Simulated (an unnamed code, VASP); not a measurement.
# One calculation of ScZnF2, two programs

INCAR

```
SYSTEM = ScZnF2
PREC = Accurate
ENCUT = 600
EDIFF = 1E-7
ISMEAR = 0
SIGMA = 0.1
LREAL = .FALSE.
LASPH = .TRUE.
NELM = 100
ALGO = Normal
ISIF = 3
LWAVE = .FALSE.
LCHARG = .FALSE.
GGA = PE
IBRION = 2
NSW = 90
EDIFFG = -0.04
```

KPOINTS

```
regular mesh
0
G
  4 4 6
  0 0 0
```

Contents of POSCAR:

```
ScZnF2
1.0
    4.1367897400      0.0000000000      0.0000000000
    0.0000000000      4.1367897400      0.0000000000
    0.0000000000      0.0000000000      2.6935204800
Sc Zn F
1 1 2
Direct
    0.5000000000      0.5000000000      0.5000000000
    0.0000000000      0.0000000000      0.0000000000
    0.5000000000      0.0000000000      0.0000000000
    0.0000000000      0.5000000000      0.0000000000
```

Input for the unnamed code:

```yaml
crystal:
  lattice:
    - [4.13678974, 0.0, 0.0]
    - [0.0, 4.13678974, 0.0]
    - [0.0, 0.0, 2.69352048]
  atoms:
    - { symbol: Sc, position: [0.5, 0.5, 0.5] }
    - { symbol: Zn, position: [0.0, 0.0, 0.0] }
    - { symbol: F, position: [0.5, 0.0, 0.0] }
    - { symbol: F, position: [0.0, 0.5, 0.0] }
basis:
  ecutwfc: 420
kpoints:
  mp_grid: { grid: [4, 4, 6] }
hamiltonian:
  xc: pbe
scf:
  occupations: { method: gaussian, width: 0.1 }
  lower_state_search: "off"
output:
  forces: true
  stress: true
  eigenvalues: true
relax:
  adjacent_minimum: "off"
  f_tol: 0.04
  max_steps: 70
  cell: { stress_tol: 0.4 }
```

Alike in both runs: task relaxation of cell and atoms; functional PBE; k mesh 4 × 4 × 6; occupations gaussian, width 0.1 eV; no spin polarisation.

|  | VASP | unnamed code |
| --- | --- | --- |
| version | VASP 6.6.1 | unnamed code |
| potentials or method | VASP PAW PBE potentials, release 64 (Sc_sv, Zn, F) | scalar-relativistic, plane waves, PAW |
| plane-wave cutoff (eV) | 600 | 420 |
| valence electrons in the cell | 37 | 37 |

The unnamed code gave:

| Property | Result |
| --- | --- |
| gap on the k mesh at the Fermi level, each at its own relaxed structure (eV) | none |
| relaxed volume (Å³/atom) | 14.12 |
| relaxed cell length with the largest relative difference (Å) | 2.821 |
| energy change over the relaxation (meV/atom) | -160 |

Which values does VASP return?

gap on the k mesh at the Fermi level, each at its own relaxed structure (eV): none; relaxed volume (Å³/atom): 14.10; relaxed cell length with the largest relative difference (Å): 2.825; energy change over the relaxation (meV/atom): -162.

A gap of «none» marks a metal or a gap that the smearing closes.

Caveats: the k mesh is coarse (spacing up to 0.39 Å⁻¹), so the values aren't converged; the volume moved by over 15 % (VASP); an odd number of electrons without spin polarisation forces a metal; a magnetic or distorted state may lie lower.

Cost of the runs:

|  | unnamed code | VASP |
| --- | --- | --- |
| wall time | 19 s | not given |
| run on | 1 thread | 1 core |
| processor | Arm Neoverse V1 | Intel Xeon 6975P-C (Granite Rapids) |
| launch command | `dft run input.yaml --threads 1 --pin off --max-ram 2048MiB --backend cpu --events-out ev --progress --plain --runs-dir out` | `mpirun -np 1 vasp_std > vasp.out` |

Each run was timed once on a host shared with other jobs, which can slow it. The unnamed code's time covers its whole relaxation, of 8 steps. The unnamed code was a development build.
